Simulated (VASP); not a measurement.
# LuZn3 (Pmm2) in VASP: single point with PBEsol

Aim: the single point of LuZn3 with PBEsol.

Program: VASP 6.6.1. These are calculated values, not measurements. Logs are shortened: lines on timing, memory, paths and dates and some standing lists are left out, and cuts for length are marked.

## (1) The cell of the first run

It takes space group Pmm2 (No. 25, orthorhombic). Conventional cell: a = 4.110 Å, b = 4.110 Å, c = 4.110 Å, α = 90.00°, β = 90.00°, γ = 90.00°. Within 3.8 Å of Lu (site symmetry mm2) lie 12 Zn at 2.85 to 2.96 Å. Within 3.8 Å of Zn (site symmetry mm2) lie 8 Zn at 2.85 to 2.96 Å and 4 Lu at 2.91 Å. Within 3.8 Å of Zn (site symmetry mm2) lie 4 Lu at 2.91 Å and 8 Zn at 2.91 Å. Zn (site symmetry mm2) has 4 Lu at 2.85 to 2.96 Å and 8 Zn at 2.85 to 2.96 Å within 3.8 Å.

## (2) Single point, PBEsol (atom 4 (Zn) moved 0.08 Å along x)

Input file INCAR:

```
  PREC = Accurate
  ENCUT = 520
  EDIFF = 1E-7
  ISMEAR = 0
  SIGMA = 0.05
  LREAL = False
  LASPH = True
  NELM = 60
  ALGO = Normal
  ISIF = 2
  LWAVE = False
  LCHARG = False
  GGA = PS
  NBANDS = 38
```

Input file KPOINTS:

```
Automatic mesh
0
Gamma
  8 8 8
```

Input file POSCAR:

```
LuZn3
1.0
    4.1104746037      0.0000000000      0.0000000000
    0.0000000000      4.1104746037      0.0000000000
    0.0000000000      0.0000000000      4.1104746037
Lu Zn
1 3
Direct
    0.0000000000      0.0000000000      0.0000000000
    0.0000000000      0.5000000000      0.5000000000
    0.5000000000      0.5000000000      0.0000000000
    0.5194624728      0.0000000000      0.5000000000
```

Potentials or basis: VASP PAW PBE potentials, release 64 (Lu, Zn).

Run with:

```
$ cat potpaw_PBE.64/Lu/POTCAR potpaw_PBE.64/Zn/POTCAR > POTCAR
$ mpirun -np 1 vasp_std > vasp.out
```

OUTCAR:

```text
PREC = Accurate
   ENCUT = 520
   EDIFF = 1E-7
   ISMEAR = 0
   LREAL = False
   LASPH = True
   NELM = 60
   ISIF = 2
   GGA = PS

 ion  position               nearest neighbor table
   1  0.000  0.000  0.000-   4 2.85   4 2.85   2 2.91   2 2.91   3 2.91   2 2.91   3 2.91   2 2.91
                             3 2.91   3 2.91   4 2.96   4 2.96
   2  0.000  0.500  0.500-   4 2.85   4 2.85   1 2.91   1 2.91   3 2.91   1 2.91   3 2.91   1 2.91
                             3 2.91   3 2.91   4 2.96   4 2.96
   3  0.500  0.500  0.000-   1 2.91   2 2.91   2 2.91   1 2.91   1 2.91   2 2.91   2 2.91   1 2.91
                             4 2.91   4 2.91   4 2.91   4 2.91
   4  0.519  0.000  0.500-   1 2.85   2 2.85   1 2.85   2 2.85   3 2.91   3 2.91   3 2.91   3 2.91
                             1 2.96   2 2.96   1 2.96   2 2.96

  LATTYP: Found a simple cubic cell.
 ALAT       =     4.1104746037

  Lattice vectors:

 A1 = (   4.1104746037,   0.0000000000,   0.0000000000)
 A2 = (   0.0000000000,   4.1104746037,   0.0000000000)
 A3 = (   0.0000000000,   0.0000000000,   4.1104746037)

Analysis of symmetry for initial positions (statically):
=====================================================================
 Subroutine PRICEL returns:
 Original cell was already a primitive cell.

 Routine SETGRP: Setting up the symmetry group for a
 simple cubic supercell.

 Subroutine GETGRP returns: Found  4 space group operations
 (whereof  4 operations were pure point group operations)
 out of a pool of 48 trial point group operations.

The static configuration has the point symmetry C_2v.

Analysis of symmetry for dynamics (positions and initial velocities):
=====================================================================
 Subroutine PRICEL returns:
 Original cell was already a primitive cell.

 Routine SETGRP: Setting up the symmetry group for a
 simple cubic supercell.

 Subroutine GETGRP returns: Found  4 space group operations
 (whereof  4 operations were pure point group operations)
 out of a pool of 48 trial point group operations.

The dynamic configuration has the point symmetry C_2v.

 Subroutine INISYM returns: Found  4 space group operations
 (whereof  4 operations are pure point group operations),
 and found     1 'primitive' translations

----------------------------------------------------------------------------------------

                                     Primitive cell

  volume of cell :      69.4506

  direct lattice vectors                    reciprocal lattice vectors
     4.110474604  0.000000000  0.000000000     0.243280909  0.000000000  0.000000000
     0.000000000  4.110474604  0.000000000     0.000000000  0.243280909  0.000000000
     0.000000000  0.000000000  4.110474604     0.000000000  0.000000000  0.243280909

  length of vectors
     4.110474604  4.110474604  4.110474604     0.243280909  0.243280909  0.243280909

  position of ions in fractional coordinates (direct lattice)
     0.000000000  0.000000000  0.000000000
     0.000000000  0.500000000  0.500000000
     0.500000000  0.500000000  0.000000000
     0.519462473  0.000000000  0.500000000

  ion indices of the primitive-cell ions
   primitive index   ion index
                 1           1
                 2           2
                 3           3
                 4           4

----------------------------------------------------------------------------------------

 KPOINTS: Automatic mesh

Automatic generation of k-mesh.
 Grid dimensions read from file:
 generate k-points for:    8    8    8

 Generating k-lattice:

  Cartesian coordinates                     Fractional coordinates (reciprocal lattice)
     0.030410114  0.000000000  0.000000000     0.125000000  0.000000000  0.000000000
     0.000000000  0.030410114  0.000000000     0.000000000  0.125000000  0.000000000
     0.000000000  0.000000000  0.030410114     0.000000000  0.000000000  0.125000000

  Length of vectors
     0.030410114  0.030410114  0.030410114

  Shift w.r.t. Gamma in fractional coordinates (k-lattice)
     0.000000000  0.000000000  0.000000000

 Subroutine IBZKPT returns following result:
 ===========================================

 Found    125 irreducible k-points:

 Following reciprocal coordinates:
            Coordinates               Weight
  0.000000  0.000000  0.000000      1.000000
  0.125000  0.000000  0.000000      2.000000
  0.000000  0.125000  0.000000      2.000000
  0.000000  0.000000  0.125000      2.000000
  0.250000  0.000000  0.000000      2.000000
  0.000000  0.250000  0.000000      2.000000
[... 16 lines left out ...]
  0.375000  0.125000  0.000000      4.000000
  0.000000  0.375000  0.125000      4.000000
 [... further k-points ...]
   k-points           NKPTS =    125   k-points in BZ     NKDIM =    125   number of bands    NBANDS=     38
   number of dos      NEDOS =    301   number of ions     NIONS =      4
   total plane-waves  NPLWV =  32768
   dimension x,y,z NGX =    32 NGY =   32 NGZ =   32
   dimension x,y,z NGXF=    64 NGYF=   64 NGZF=   64
   ions per type =               1   3
   NGX,Y,Z   is equivalent  to a cutoff of  12.94, 12.94, 12.94 a.u.
   NGXF,Y,Z  is equivalent  to a cutoff of  25.88, 25.88, 25.88 a.u.
 SYSTEM =  unknown system
   PREC   = accura    normal or accurate (medium, high low for compatibility)
   ISTART =      0    job   : 0-new  1-cont  2-samecut
   ICHARG =      2    charge: 1-file 2-atom 10-const
   ISPIN  =      1    spin polarized calculation?
   LNONCOLLINEAR =      F non collinear calculations
   LSORBIT =      F    spin-orbit coupling
   LASPH  =      T    aspherical Exc in radial PAW
   ENCUT  =  520.0 eV  38.22 Ry    6.18 a.u.   7.64  7.64  7.64*2*pi/ulx,y,z
   NELM   =     60;   NELMIN=  2; NELMDL= -5     # of ELM steps
   EDIFF  = 0.1E-06   stopping-criterion for ELM
   LREAL  =      F    real-space projection
   EDIFFG = 0.1E-05   stopping-criterion for IOM
   NSW    =      0    number of steps for IOM
   IBRION =     -1    ionic relax: 0-MD 1-quasi-New 2-CG
   NFREE  =      0    steps in history (QN), initial steepest desc. (CG)
   ISIF   =      2    stress and relaxation
   ISYM   =      2    0-nonsym 1-usesym 2-fastsym
   POTIM  = 0.5000    time-step for ionic-motion
   TEBEG  =    0.0;   TEEND  =   0.0 temperature during run
   PSTRESS=    0.0 pullay stress
   NELECT =      61.0000    total number of electrons
   NUPDOWN=      -1.0000    fix difference up-down
   EMIN   =  10.00;   EMAX   =-10.00  energy-range for DOS
   EFERMI =   0.00;   METHOD = LEGACY
   ISMEAR =     0;   SIGMA  =   0.05  broadening in eV -4-tet -1-fermi 0-gaus
   EFERMI_NEDOS =   21; number of points for ismear=-14 and -15
   IALGO  =     38    algorithm
   IMIX   =      4    mixing-type and parameters
     AMIX     =   0.40;   BMIX     =  1.00
     AMIX_MAG =   1.60;   BMIX_MAG =  1.00
  volume/ion in A,a.u.               =      17.36       117.17
  Fermi-wavevector in a.u.,A,eV,Ry     =   1.567808  2.962727 33.443408  2.458021
  Thomas-Fermi vector in A             =   2.669933
   LORBIT       =      0    0 simple, 1 ext, 2 COOP (PROOUT), +10 PAW based schemes
   GGA     = PS    functional components
   LHFCALC =     F    Hartree Fock is set to
   AEXX    =    0.0000 exact exchange contribution
   IVDW    =     0    specifies the selected vdW correction
   LEPSILON=     F    determine dielectric tensor
   LRPA    =     F    only Hartree local field effects (RPA)
 non-spin polarized calculation
 Gauss-broadening in eV      SIGMA  =   0.05
  energy-cutoff  :      520.00
  volume of cell :       69.45
 maximum number of plane-waves:      1888
   NGX = 15   NGY = 15   NGZ = 15

 number of electron      60.9999943 magnetization

 Free energy of the ion-electron system (eV)
  ---------------------------------------------------
  ext. energy  EPLUGINS =         0.00000000
  ---------------------------------------------------
  free energy    TOTEN  =       -10.48064654 eV

  energy without entropy =      -10.47506344  energy(sigma->0) =      -10.47785499

 E-fermi :   2.5746     XC(G=0): -11.7329

 val. band max:        2.5733569220   @ k =  -0.3750   0.0000   0.1250
 cond. band min:       2.5773451196   @ k =   0.1250   0.0000   0.3750
 fundamental gap:      0.0039881976
 Fermi energy:         2.5745588244

 k-point     1 :       0.0000    0.0000    0.0000
  band No.  band energies     occupation
      1     -53.2073      2.00000
      2     -23.9079      2.00000
      3     -23.9070      2.00000
      4     -23.9065      2.00000
      5      -6.3562      2.00000
      6      -4.9858      2.00000
[... 30 lines left out ...]
     37       9.5957      0.00000
     38       9.6915      0.00000

 k-point     2 :       0.1250    0.0000    0.0000
  band No.  band energies     occupation
      1     -53.2071      2.00000
      2     -23.9160      2.00000
      3     -23.9075      2.00000
      4     -23.9062      2.00000
      5      -6.1921      2.00000
      6      -4.9570      2.00000
[... 30 lines left out ...]
     37       7.9831      0.00000
     38      10.0662      0.00000

 k-point     3 :       0.0000    0.1250    0.0000
  band No.  band energies     occupation
      1     -53.2071      2.00000
      2     -23.9156      2.00000
      3     -23.9075      2.00000
      4     -23.9066      2.00000
      5      -6.1919      2.00000
      6      -4.9573      2.00000
[... 30 lines left out ...]
     37       7.9166      0.00000
     38       9.9617      0.00000

 k-point     4 :       0.0000    0.0000    0.1250
  band No.  band energies     occupation
      1     -53.2071      2.00000
      2     -23.9169      2.00000
      3     -23.9066      2.00000
      4     -23.9062      2.00000
      5      -6.1919      2.00000
      6      -4.9571      2.00000
[... 30 lines left out ...]
     37       7.9271      0.00000
     38       9.9910      0.00000
[... 703 lines left out ...]
      4     -23.9053      2.00000
      5      -5.5746      2.00000
      6      -4.8604      2.00000
[... 30 lines left out ...]
     37       9.2033      0.00000
     38       9.4011      0.00000

 k-point    23 :       0.3750    0.1250    0.0000
  band No.  band energies     occupation
      1     -53.2064      2.00000
      2     -23.9581      2.00000
      3     -23.9126      2.00000
      4     -23.9053      2.00000
      5      -4.9781      2.00000
      6      -4.7960      2.00000
[... 30 lines left out ...]
     37       8.1626      0.00000
     38       9.8164      0.00000

 k-point    24 :       0.0000    0.3750    0.1250
  band No.  band energies     occupation
      1     -53.2064      2.00000
      2     -23.9578      2.00000
      3     -23.9139      2.00000
      4     -23.9045      2.00000
      5      -4.9759      2.00000
      6      -4.7966      2.00000
[... 30 lines left out ...]
     37       8.1643      0.00000
     38       9.7701      0.00000

 [... further k-points ...]

------------------------ aborting loop because EDIFF is reached ----------------------------------------

  FORCE on cell =-STRESS in cart. coord.  units (eV):
  Direction    XX          YY          ZZ          XY          YZ          ZX
  --------------------------------------------------------------------------------------
  -------------------------------------------------------------------------------------
  Total        0.2017678      0.1713833      0.2207253      0.0000000      0.0000000      0.0000000
  in kB        4.6546436      3.9536962      5.0919807      0.0000000      0.0000000      0.0000000
  external PRESSURE =       4.5667735 kB  Pullay stress =       0.0000000 kB

 VOLUME and BASIS-vectors are now :
 -----------------------------------------------------------------------------
  energy-cutoff  :      520.00
  volume of cell :       69.45
      direct lattice vectors                 reciprocal lattice vectors
     4.110474604  0.000000000  0.000000000     0.243280909  0.000000000  0.000000000
     0.000000000  4.110474604  0.000000000     0.000000000  0.243280909  0.000000000
     0.000000000  0.000000000  4.110474604     0.000000000  0.000000000  0.243280909

 POSITION                                       TOTAL-FORCE (eV/Angst)
 -----------------------------------------------------------------------------------
      0.00000      0.00000      0.00000         0.303000      0.000000      0.000000
      0.00000      2.05524      2.05524         0.028641      0.000000      0.000000
      2.05524      2.05524      0.00000        -0.010981      0.000000      0.000000
      2.13524      0.00000      2.05524        -0.320660      0.000000      0.000000
 -----------------------------------------------------------------------------------
    total drift:                                0.001529     -0.000000      0.000017

  FREE ENERGIE OF THE ION-ELECTRON SYSTEM (eV)
  ---------------------------------------------------
  free  energy   TOTEN  =       -10.4806465406 eV

  energy  without entropy=      -10.4750634439  energy(sigma->0) =      -10.47785499
```

It took 5.8 min on 1 thread of Intel Xeon 8259CL, shared host; peak memory 0.41 GiB.

What came out:

```
Free energy            : -10.4806 eV
Pressure               : 0.5 GPa
Largest force          : 0.321 eV/Å
Band gap on the k mesh : zero (an odd number of electrons rules out a gap without spin polarisation)
```

Forces in eV/Å, atoms in the order of the input:
```
Lu   0.303  0.000  0.000
Zn   0.029  0.000  0.000
Zn  -0.011  0.000  0.000
Zn  -0.321  0.000  0.000
```

Stress tensor (GPa, compression positive):
```
0.47 0.00 0.00
0.00 0.40 0.00
0.00 0.00 0.51
```

Caveat: the cell differs from its parent crystal (atom 4 (Zn) moved 0.08 Å along x); the PAW data sets were made with another functional, which shifts forces and pressure a little; spin-orbit coupling is left out, which moves the levels of the heavy elements.
